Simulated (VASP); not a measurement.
Data:

```xyz
2
Lattice="1.9652 1.1346 3.2224 -1.9652 1.1346 3.2224 0.0000 -2.2692 3.2224" Properties=species:S:1:pos:R:3 pbc="T T T"
Cl     0.0000     0.0000     2.4173
Cl     0.0000     0.0000     7.2498
```

Level of theory: PBEsol GGA, VASP's PBE PAW potentials (set 64) (plane waves; VASP). Settings: 480 eV cut-off, 10×10×10 Γ-centred mesh, first-order Methfessel-Paxton smearing of 0.10 eV, potentials Cl.

Each row applies one change to this cell, which was relaxed at other settings and keeps the small stress of the first row; at a fixed cut-off the stress holds a Pulay part, so it need not integrate to ΔE exactly. Stress is in GPa, positive when the cell is compressed.

| change | ΔE (meV/atom) | σxx | σyy | σzz | largest shear component, with its sign (GPa) | largest force (eV/Å) |
|---|---|---|---|---|---|---|
| none | 0.0 | -0.03 | -0.03 | -0.06 | 0.00 | 0.005 |
| isotropic strain of +3.0 % | 21.2 | -3.23 | -3.23 | -3.28 | 0.00 | 0.004 |
| uniaxial strain of +0.5 % along z | 0.1 | -0.24 | -0.24 | -0.32 | 0.00 | 0.005 |
| atom 1 (Cl) moved by 0.050 Å along z | 2.9 | 0.08 | 0.08 | -0.09 | 0.00 | 0.231 |
| atom 2 (Cl) moved by 0.150 Å along x | 24.2 | -0.36 | 0.98 | 0.86 | 0.15 | 0.621 |
| atom 2 (Cl) moved by -0.100 Å along y | 11.0 | 0.43 | -0.18 | 0.35 | -0.08 | 0.433 |

Failed runs are left out, and for metals the shear rows, which the mesh's noise covers.

The structure was generated: Cl was put into the A7 type (R-3m) and relaxed to an almost simple cubic lattice, with evenly spaced layers and no Cl₂ molecules. This is a hypothetical phase; real solid chlorine is a molecular crystal.
